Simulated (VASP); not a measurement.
**Ba2H3NO6: formation energy of interstitial F**

Aim: the formation energy and local structure of interstitial F in Ba2H3NO6. The start is a cell from a database of measured crystal structures.

Calculated with VASP 6.6.1; PBE; plane waves and PAW (Ba_sv, O, N, H), in the first sound run; inputs show where later runs differ.

## (1) The host crystal

It takes space group P-62m (No. 189, hexagonal). Conventional cell: a = 6.907 Å, b = 6.907 Å, c = 3.803 Å, α = 90.00°, β = 90.00°, γ = 120.00°. Nearest to Ba lie 9 O at 2.78 to 2.98 Å and 6 H at 2.99 Å. Nearest to O lie 1 H at 0.81 Å and 4 Ba at 2.78 Å. Nearest to O lie 1 N at 1.24 Å and 4 H at 2.75 Å and 2 Ba at 2.98 Å. N has 3 O at 1.24 Å nearest. Nearest to H lie 5 O at 0.81 to 2.75 Å and 2 N at 2.97 Å and 4 Ba at 2.99 Å. Farther neighbours and most contacts between anions are not listed.

As a file:

```xyz
12
Lattice="6.9069 0.0000 0.0000 -3.4535 5.9816 0.0000 0.0000 0.0000 3.8028" Properties=species:S:1:pos:R:3 pbc="T T T"
Ba    3.4535    1.9939    0.0000
Ba    0.0000    3.9877    0.0000
O    -1.5492    2.6833    1.9014
O     1.9042    3.2982    1.9014
O     3.0984    0.0000    1.9014
O     5.6664    0.0000    0.0000
O    -2.8332    4.9073    0.0000
O     0.6202    1.0743    0.0000
N     0.0000    0.0000    0.0000
H    -1.1431    1.9799    1.9014
H     2.3104    4.0017    1.9014
H     2.2862    0.0000    1.9014
```

## (2) Relaxing the host crystal

First cell and atoms are relaxed at a raised cutoff, so that later runs start from this functional's own cell.

Contents of INCAR:

```
SYSTEM = Ba2H3NO6
PREC = Normal
ENCUT = 520
EDIFF = 1E-05
NELM = 120
ISMEAR = 0
SIGMA = 0.05
LREAL = Auto
ALGO = Fast
GGA = PE
NBANDS = 44
LORBIT = 11
LWAVE = .FALSE.
LCHARG = .FALSE.
KPAR = 4
IBRION = 2
NSW = 40
ISIF = 3
EDIFFG = -0.03
POTIM = 0.4
```

Contents of POSCAR:

```
Ba2H3NO6
1.0
    6.9069000000      0.0000000000      0.0000000000
   -3.4534500000      5.9815508614      0.0000000000
    0.0000000000      0.0000000000      3.8028000000
Ba O N H
2 6 1 3
Direct
    0.6666666667      0.3333333333      0.0000000000
    0.3333333333      0.6666666667      0.0000000000
    0.0000000000      0.4486000000      0.5000000000
    0.5514000000      0.5514000000      0.5000000000
    0.4486000000      0.0000000000      0.5000000000
    0.8204000000      0.0000000000      0.0000000000
    0.0000000000      0.8204000000      0.0000000000
    0.1796000000      0.1796000000      0.0000000000
    0.0000000000      0.0000000000      0.0000000000
    0.0000000000      0.3310000000      0.5000000000
    0.6690000000      0.6690000000      0.5000000000
    0.3310000000      0.0000000000      0.5000000000
```

Contents of KPOINTS:

```
Automatic mesh
0
Gamma
3 3 4
0 0 0
```

The projector-augmented-wave data sets are Ba_sv, O, N and H (PBE family, release 64).

Command:

```sh
$ mpirun -np 4 vasp_std
```

What it wrote:

```text
[banner, memory and clock lines left out]
running    4 mpi-ranks, on    1 nodes
 distrk:  each k-point on    1 cores,    4 groups
 distr:  one band on    1 cores,    1 groups

 POSCAR found type information on POSCAR BaO N H
 POSCAR found :  4 types and      12 ions
 LDA part: xc-table for (Slater+PW92), standard interpolation
 POSCAR, INCAR and KPOINTS ok, starting setup
 FFT: planning ... GRIDC
 FFT: planning ... GRID_SOFT
 FFT: planning ... GRID
 WAVECAR not read
 entering main loop
       N       E                     dE             d eps       ncg     rms          rms(c)
DAV:   1     0.429182638606E+03    0.42918E+03   -0.32701E+04   792   0.135E+03
DAV:   2    -0.454447577098E+02   -0.47463E+03   -0.45378E+03  1012   0.305E+02
DAV:   3    -0.782950872182E+02   -0.32850E+02   -0.32606E+02  1004   0.853E+01
DAV:   4    -0.792398137480E+02   -0.94473E+00   -0.94314E+00  1248   0.121E+01
DAV:   5    -0.792504847188E+02   -0.10671E-01   -0.10669E-01   964   0.128E+00    0.211E+01
RMM:   6    -0.676258729521E+02    0.11625E+02   -0.39468E+01   792   0.243E+01    0.786E+00
RMM:   7    -0.675867310224E+02    0.39142E-01   -0.40652E+00   817   0.786E+00    0.536E+00
RMM:   8    -0.673828860481E+02    0.20384E+00   -0.89055E-01   813   0.488E+00    0.110E+00
RMM:   9    -0.673742295707E+02    0.86565E-02   -0.27260E-01   858   0.181E+00    0.525E-01
RMM:  10    -0.673785292236E+02   -0.42997E-02   -0.56204E-02   872   0.918E-01    0.168E-01
RMM:  11    -0.673798638558E+02   -0.13346E-02   -0.17090E-02   905   0.451E-01    0.883E-02
RMM:  12    -0.673802734174E+02   -0.40956E-03   -0.47047E-03   985   0.200E-01    0.429E-02
RMM:  13    -0.673804344672E+02   -0.16105E-03   -0.15311E-03   960   0.102E-01    0.201E-02
RMM:  14    -0.673804866848E+02   -0.52218E-04   -0.59787E-04   846   0.587E-02    0.906E-03
RMM:  15    -0.673805149055E+02   -0.28221E-04   -0.27000E-04   667   0.337E-02    0.477E-03
RMM:  16    -0.673805266316E+02   -0.11726E-04   -0.10598E-04   636   0.225E-02    0.340E-03
RMM:  17    -0.673805314368E+02   -0.48052E-05   -0.50676E-05   568   0.136E-02
   1 F= -.67380531E+02 E0= -.67380531E+02  d E =-.673805E+02
 curvature:   0.00 expect dE= 0.000E+00 dE for cont linesearch  0.000E+00
 trial: gam= 0.00000 g(F)=  0.517E+02 g(S)=  0.375E+01 ort = 0.000E+00 (trialstep = 0.100E+01)
 search vector abs. value=  0.555E+02
 bond charge predicted
       N       E                     dE             d eps       ncg     rms          rms(c)
DAV:   1    -0.268801764572E+02    0.40500E+02   -0.37669E+03   860   0.252E+02    0.278E+01
RMM:   2    -0.526994831827E+02   -0.25819E+02   -0.39967E+02   862   0.779E+01    0.139E+01
RMM:   3    -0.566572005851E+02   -0.39577E+01   -0.71146E+01   886   0.297E+01    0.138E+01
RMM:   4    -0.567679916206E+02   -0.11079E+00   -0.19348E+01   983   0.111E+01    0.124E+01
RMM:   5    -0.602946995048E+02   -0.35267E+01   -0.19279E+01   908   0.118E+01    0.224E+01
RMM:   6    -0.612932796120E+02   -0.99858E+00   -0.40714E+00   966   0.550E+00    0.238E+01
RMM:   7    -0.549509405103E+02    0.63423E+01   -0.11057E+01   931   0.861E+00    0.206E+00
RMM:   8    -0.550319450301E+02   -0.81005E-01   -0.83628E-01   927   0.250E+00    0.165E+00
RMM:   9    -0.550760049356E+02   -0.44060E-01   -0.37864E-01   894   0.190E+00    0.250E+00
RMM:  10    -0.550322862532E+02    0.43719E-01   -0.10605E-01   979   0.844E-01    0.209E+00
RMM:  11    -0.549637685787E+02    0.68518E-01   -0.13548E-01   896   0.100E+00    0.920E-01
RMM:  12    -0.549654347592E+02   -0.16662E-02   -0.17837E-02   977   0.378E-01    0.948E-01
RMM:  13    -0.549587911823E+02    0.66436E-02   -0.67712E-03   929   0.222E-01    0.561E-01
RMM:  14    -0.549543091230E+02    0.44821E-02   -0.75472E-03   873   0.289E-01    0.388E-01
RMM:  15    -0.549526056830E+02    0.17034E-02   -0.62808E-03   880   0.248E-01    0.296E-01
RMM:  16    -0.549555542043E+02   -0.29485E-02   -0.44168E-03   877   0.194E-01    0.519E-01
RMM:  17    -0.549544086527E+02    0.11456E-02   -0.89890E-04   870   0.102E-01    0.439E-01
RMM:  18    -0.549524262926E+02    0.19824E-02   -0.18845E-03   892   0.138E-01    0.250E-01
RMM:  19    -0.549521001233E+02    0.32617E-03   -0.47749E-04   909   0.605E-02    0.190E-01
RMM:  20    -0.549518451111E+02    0.25501E-03   -0.17063E-04   806   0.386E-02    0.148E-01
RMM:  21    -0.549515624429E+02    0.28267E-03   -0.74597E-04   951   0.820E-02    0.399E-02
RMM:  22    -0.549515609258E+02    0.15170E-05   -0.11969E-04   766   0.294E-02    0.214E-02
RMM:  23    -0.549515630752E+02   -0.21493E-05   -0.18755E-05   560   0.126E-02
   2 F= -.54951563E+02 E0= -.54949724E+02  d E =0.124290E+02
[... from here on, the cycles between the ionic steps are left out ...]
   3 F= -.57904251E+02 E0= -.57904251E+02  d E =0.947628E+01
   4 F= -.61237598E+02 E0= -.61237598E+02  d E =0.614293E+01
   5 F= -.67603658E+02 E0= -.67603658E+02  d E =-.223127E+00
   6 F= -.70109508E+02 E0= -.70109508E+02  d E =-.272898E+01
   7 F= -.70383805E+02 E0= -.70383805E+02  d E =-.300327E+01
   8 F= -.70418979E+02 E0= -.70418979E+02  d E =-.303845E+01
   9 F= -.70421594E+02 E0= -.70421594E+02  d E =-.304106E+01
  10 F= -.70421379E+02 E0= -.70421379E+02  d E =-.304085E+01
  11 F= -.70438358E+02 E0= -.70438358E+02  d E =-.169784E-01
  12 F= -.70449372E+02 E0= -.70449372E+02  d E =-.279930E-01
  13 F= -.70474394E+02 E0= -.70474394E+02  d E =-.250216E-01
  14 F= -.70483369E+02 E0= -.70483369E+02  d E =-.339972E-01
  15 F= -.70483490E+02 E0= -.70483490E+02  d E =-.341179E-01
  16 F= -.70482757E+02 E0= -.70482757E+02  d E =0.732483E-03
  17 F= -.70483993E+02 E0= -.70483993E+02  d E =-.502820E-03
  18 F= -.70484888E+02 E0= -.70484888E+02  d E =-.895784E-03
  19 F= -.70486807E+02 E0= -.70486807E+02  d E =-.281435E-02
  20 F= -.70487171E+02 E0= -.70487171E+02  d E =-.317873E-02
  21 F= -.70487475E+02 E0= -.70487475E+02  d E =-.348274E-02
  22 F= -.70487771E+02 E0= -.70487771E+02  d E =-.295904E-03
  23 F= -.70488581E+02 E0= -.70488581E+02  d E =-.110555E-02
  24 F= -.70489791E+02 E0= -.70489791E+02  d E =-.231525E-02
  25 F= -.70490403E+02 E0= -.70490403E+02  d E =-.292750E-02
  26 F= -.70490454E+02 E0= -.70490454E+02  d E =-.297888E-02
  27 F= -.70490447E+02 E0= -.70490447E+02  d E =-.297155E-02
  28 F= -.70490546E+02 E0= -.70490546E+02  d E =-.992077E-04
 ZBRENT: can't locate minimum, use default step
 trial-energy change:   -0.000099  1 .order   -0.000090   -0.000094   -0.000087
 step:   0.5948(harm=  2.0693)  dis= 0.00216  next Energy=   -70.491099 (dE=-0.652E-03)
 bond charge predicted
       N       E                     dE             d eps       ncg     rms          rms(c)
DAV:   1    -0.704907799828E+02   -0.23663E-03   -0.28641E-02   792   0.727E-01    0.522E-02
RMM:   2    -0.704907965471E+02   -0.16564E-04   -0.43449E-04   675   0.820E-02    0.290E-02
RMM:   3    -0.704907916446E+02    0.49025E-05   -0.36952E-05   585   0.281E-02
  29 F= -.70490792E+02 E0= -.70490792E+02  d E =-.344647E-03
 curvature:  -1.47 expect dE=-0.882E-03 dE for cont linesearch -0.199E-03
 trial: gam= 0.16898 g(F)=  0.109E-03 g(S)=  0.490E-03 ort = 0.543E-03 (trialstep = 0.238E+00)
 search vector abs. value=  0.845E-03
 reached required accuracy - stopping structural energy minimisation
```

Elapsed: 3 min, on 4 MPI ranks of Intel Xeon Platinum 8259CL at 2.50GHz (Skylake/Cascade Lake), shared host; peak memory 0.92 GiB.

Lines that name or quote the potential files are left out of all logs, and their timing lines are given in words.

From OUTCAR (step 2):

```text
ion  position               nearest neighbor table
   1  0.667  0.333  0.000-   3 2.78   3 2.78   5 2.78   5 2.78   4 2.78   4 2.78   6 2.98   7 2.98
                             8 2.98   2 3.99   2 3.99   2 3.99
   2  0.333  0.667  0.000-   5 2.78   5 2.78   3 2.78   3 2.78   4 2.78   4 2.78   7 2.98   6 2.98
                             8 2.98   1 3.99   1 3.99   1 3.99
   3  0.000  0.449  0.500-  10 0.81   1 2.78   1 2.78   2 2.78   2 2.78
   4  0.551  0.551  0.500-  11 0.81   2 2.78   2 2.78   1 2.78   1 2.78
   5  0.449  0.000  0.500-  12 0.81   2 2.78   2 2.78   1 2.78   1 2.78
   6  0.820  0.000  0.000-   9 1.24   1 2.98   2 2.98
   7  0.000  0.820  0.000-   9 1.24   2 2.98   1 2.98
   8  0.180  0.180  0.000-   9 1.24   1 2.98   2 2.98
   9  0.000  0.000  0.000-   6 1.24   7 1.24   8 1.24
  10  0.000  0.331  0.500-   3 0.81
  11  0.669  0.669  0.500-   4 0.81
  12  0.331  0.000  0.500-   5 0.81

  LATTYP: Found a hexagonal cell.
 ALAT       =     6.9069000000
 C/A-ratio  =     0.5505798549

 Subroutine GETGRP returns: Found 12 space group operations
 (whereof 12 operations were pure point group operations)

The static configuration has the point symmetry D_3h.

 Found      9 irreducible k-points:

   k-points           NKPTS =      9   k-points in BZ     NKDIM =      9   number of bands    NBANDS=     44

   dimension x,y,z NGX =    40 NGY =   40 NGZ =   24
   dimension x,y,z NGXF=    80 NGYF=   80 NGZF=   48

   ENCUT  =  520.0 eV  38.22 Ry    6.18 a.u.  12.84 12.84  7.07*2*pi/ulx,y,z

   NELECT =      64.0000    total number of electrons

 k-points in reciprocal lattice and weights: Automatic mesh
   0.00000000  0.00000000  0.00000000       0.028
   0.33333333  0.00000000  0.00000000       0.167
   0.33333333  0.33333333  0.00000000       0.056
   0.00000000  0.00000000  0.25000000       0.056
   0.33333333  0.00000000  0.25000000       0.333
   0.33333333  0.33333333  0.25000000       0.111
   0.00000000  0.00000000  0.50000000       0.028
   0.33333333  0.00000000  0.50000000       0.167
   0.33333333  0.33333333  0.50000000       0.056

 average (electrostatic) potential at core
       1 -37.0423       2 -37.0423       3 -72.9969       4 -72.9969       5 -72.9969
       6 -75.5885       7 -75.5885       8 -75.5885       9 -74.3728      10 -37.7745
      11 -37.7744      12 -37.7745

 E-fermi :   0.1186

 k-point     1 :       0.0000    0.0000    0.0000
  band No.  band energies     occupation
    ...
     28      -0.8744      2.00000
     29      -0.7170      2.00000
     30      -0.2871      2.00000
     31      -0.2871      2.00000
     32      -0.1643      2.00000
     33       3.1251      0.00000
     34       4.3781      0.00000
     35       4.8044      0.00000
     36       6.5140      0.00000
     37       6.5140      0.00000
    ...

 k-point     2 :       0.3333    0.0000    0.0000
  band No.  band energies     occupation
    ...
     28      -0.7536      2.00000
     29      -0.7211      2.00000
     30      -0.6118      2.00000
     31      -0.3014      2.00000
     32      -0.2580      2.00000
     33       3.0808      0.00000
     34       5.0373      0.00000
     35       5.2515      0.00000
     36       6.0775      0.00000
     37       6.1980      0.00000
    ...

 k-point     3 :       0.3333    0.3333    0.0000
  band No.  band energies     occupation
    ...
     28      -0.8790      2.00000
     29      -0.7567      2.00000
     30      -0.4889      2.00000
     31      -0.4889      2.00000
     32      -0.2387      2.00000
     33       3.0607      0.00000
     34       5.3869      0.00000
     35       5.6650      0.00000
     36       5.6650      0.00000
     37       6.0499      0.00000
    ...

  Total       -0.1558117     -0.1558117      0.3219660      0.0000000      0.0000000      0.0000000
  in kB       -1.5009305     -1.5009305      3.1014907      0.0000000      0.0000000      0.0000000
  external PRESSURE =       0.0332099 kB  Pullay stress =       0.0000000 kB

  energy-cutoff  :      520.00
  volume of cell :      166.32
      direct lattice vectors                 reciprocal lattice vectors
     7.072069359  0.000000000  0.000000000     0.141401328  0.081638095 -0.000000000
    -3.536034680  6.124591723  0.000000000     0.000000000  0.163276190 -0.000000000
    -0.000000000  0.000000000  3.839958284     0.000000000 -0.000000000  0.260419496

 POSITION                                       TOTAL-FORCE (eV/Angst)
 -----------------------------------------------------------------------------------
      3.53603      2.04153      0.00000         0.000000     -0.000000     -0.000000
     -0.00000      4.08306      0.00000         0.000000     -0.000000     -0.000000
     -1.59780      2.76747      1.91998         0.013353     -0.023127     -0.000000
      1.93824      3.35712      1.91998         0.013353      0.023127      0.000000
      3.19560      0.00000      1.91998        -0.026705     -0.000000      0.000000
      5.80278      0.00000      0.00000         0.012147     -0.000000     -0.000000
     -2.90139      5.02536      3.83996        -0.006074      0.010520      0.000000
      0.63464      1.09923      0.00000        -0.006074     -0.010520     -0.000000
     -0.00000      0.00000      0.00000         0.000000     -0.000000     -0.000000
      5.96249      1.92185      1.91998         0.004565     -0.007907     -0.000000
      2.42645      4.20274      1.91998         0.004565      0.007907      0.000000
      2.21917      0.00000      1.91998        -0.009130     -0.000000     -0.000000
 -----------------------------------------------------------------------------------
    total drift:                                0.000112      0.000195      0.000001

  FREE ENERGIE OF THE ION-ELECTRON SYSTEM (eV)
  ---------------------------------------------------
  free  energy   TOTEN  =       -70.4907916446 eV

  energy  without entropy=      -70.4907916446  energy(sigma->0) =      -70.49079164

 reached required accuracy - stopping structural energy minimisation

 total charge
# of ion       s       p       d       tot
------------------------------------------
    1        2.002   5.636   0.241   7.879
    2        2.002   5.636   0.241   7.879
    3        1.561   3.521   0.000   5.082
    4        1.561   3.521   0.000   5.082
    5        1.561   3.521   0.000   5.082
    6        1.588   3.484   0.000   5.072
    7        1.588   3.484   0.000   5.072
    8        1.588   3.484   0.000   5.072
    9        1.212   2.590   0.000   3.801
   10        0.628   0.120   0.000   0.748
   11        0.628   0.120   0.000   0.748
   12        0.628   0.120   0.000   0.748
--------------------------------------------------
tot         16.545  35.238   0.483  52.265

[... 3 further parts left out ...]
```

CONTCAR:

```
Ba2H3NO6
   1.00000000000000
     7.0720693593706363    0.0000000000000000    0.0000000000000000
    -3.5360346796853181    6.1245917225418625    0.0000000000000000
    -0.0000000000000000    0.0000000000000000    3.8399582839331474
  Ba              O               N               H
     2     6     1     3
Direct
     0.6666666667000030    0.3333333332999970    0.0000000000000000
     0.3333333332999970    0.6666666667000030    0.0000000000000000
     0.0000000000000007    0.4518617449737084    0.5000000000000000
     0.5481382550262923    0.5481382550262917    0.5000000000000000
     0.4518617449737068    0.0000000000000000    0.5000000000000000
     0.8205211143406731    0.0000000000000000    0.0000000000000000
     0.0000000000000000    0.8205211143406729    1.0000000000000000
     0.1794788856593273    0.1794788856593274    0.0000000000000000
     0.0000000000000000    0.0000000000000000    0.0000000000000000
     0.9999999999999992    0.3137930487155581    0.5000000000000000
     0.6862069512844414    0.6862069512844420    0.5000000000000000
     0.3137930487155595    0.0000000000000000    0.5000000000000000
```

The gap is read on the k-mesh alone, so it is an upper bound where the band edges lie off the mesh. Harder data sets than Ba_sv exist (the GW ones), and pressures, volumes and forces can shift noticeably with them. The run keeps the 12 symmetry operations of its start, so it cannot find a distortion of lower symmetry.

Relaxation path (22 of 29):

```csv
step,energy less that of the first step (eV),largest force (eV/Å),pressure (GPa),volume (Å³)
1,0.0000,14.9675,17.21,157.11
2,12.4290,5.2435,-14.06,183.84
4,6.1429,4.6820,-11.89,173.30
5,-0.2231,5.3761,-7.08,165.10
6,-2.7290,2.8358,-1.00,161.08
8,-3.0384,0.5470,2.44,159.68
9,-3.0411,0.4939,2.75,159.57
10,-3.0408,0.5162,2.87,159.52
12,-3.0688,0.5123,1.00,161.67
13,-3.0939,0.2684,0.52,164.19
14,-3.1028,0.1491,-0.02,167.33
16,-3.1022,0.2771,-0.34,167.25
17,-3.1035,0.0943,-0.12,167.12
18,-3.1044,0.0871,-0.05,167.04
20,-3.1066,0.3285,0.39,166.27
21,-3.1069,0.2542,0.30,166.46
22,-3.1072,0.2403,0.27,166.45
24,-3.1093,0.1135,0.15,166.37
25,-3.1099,0.0559,0.01,166.27
26,-3.1099,0.0422,0.02,166.29
28,-3.1100,0.0317,0.04,166.30
29,-3.1103,0.0267,0.00,166.32
```

```csv
"conventional cell, symmetrised",before,after,change
a (Å),6.907,7.072,+2.4 %
b (Å),6.907,7.072,+2.4 %
c (Å),3.803,3.840,+1.0 %
volume (Å³/atom),13.09,13.86,+5.9 %
```

The atoms that moved most (Å, as changes of fractional coordinates times the final cell):

```csv
atom,dx,dy,dz,length
H12,-0.122,0.000,0.000,0.122
H10,0.061,-0.105,0.000,0.122
H11,0.061,0.105,0.000,0.122
O5,0.023,0.000,0.000,0.023
O3,-0.012,0.020,0.000,0.023
O4,-0.012,-0.020,0.000,0.023
```

Final coordinates:

```cif
data_structure
_symmetry_space_group_name_H-M 'P 1'
_symmetry_Int_Tables_number 1
_cell_length_a 7.0721
_cell_length_b 7.0721
_cell_length_c 3.8400
_cell_angle_alpha 90.000
_cell_angle_beta 90.000
_cell_angle_gamma 120.000
_cell_volume 166.32
loop_
_atom_site_label
_atom_site_type_symbol
_atom_site_fract_x
_atom_site_fract_y
_atom_site_fract_z
_atom_site_occupancy
Ba1 Ba 0.66667 0.33333 0.00000 1
Ba2 Ba 0.33333 0.66667 0.00000 1
O3 O 0.00000 0.45186 0.50000 1
O4 O 0.54814 0.54814 0.50000 1
O5 O 0.45186 0.00000 0.50000 1
O6 O 0.82052 0.00000 0.00000 1
O7 O 0.00000 0.82052 0.00000 1
O8 O 0.17948 0.17948 0.00000 1
N9 N 0.00000 0.00000 0.00000 1
H10 H 0.00000 0.31379 0.50000 1
H11 H 0.68621 0.68621 0.50000 1
H12 H 0.31379 0.00000 0.50000 1
```

A gap read on the k-mesh alone can miss the band edges.

This step gave:

```
electronic cycles                               : 198
electrons                                       : 64
free energy (TOTEN)                             : -70.4908 eV
Fermi energy                                    : 0.1186 eV
labelled metallic, from the levels on this mesh : no
gap on the k-mesh                               : 2.841 eV
least direct gap on the k-mesh                  : 2.848 eV
```

The run ended after 29 ionic steps, 3.110 eV below its first step, once forces and stress met EDIFFG = -0.03.

[end of part 1 of 8]

[Lines on the potential files, build, host, timing and source positions are cut from VASP's logs without a mark.]

[Logs are printed without paths, hosts, clocks, repeated set-up lines and the standing remarks that a program may print on its own settings, such as how far it seeks lower states.]

[Hosts, paths, dates, database ids (printed as entryN), source tags and the programs' standing remarks are cut or masked in the printed files.]

[In band tables of VASP the shares of atoms and orbitals are scaled to a sum of 1 inside the atoms' spheres.]

[Runs that stopped without an error message from VASP are left out.]
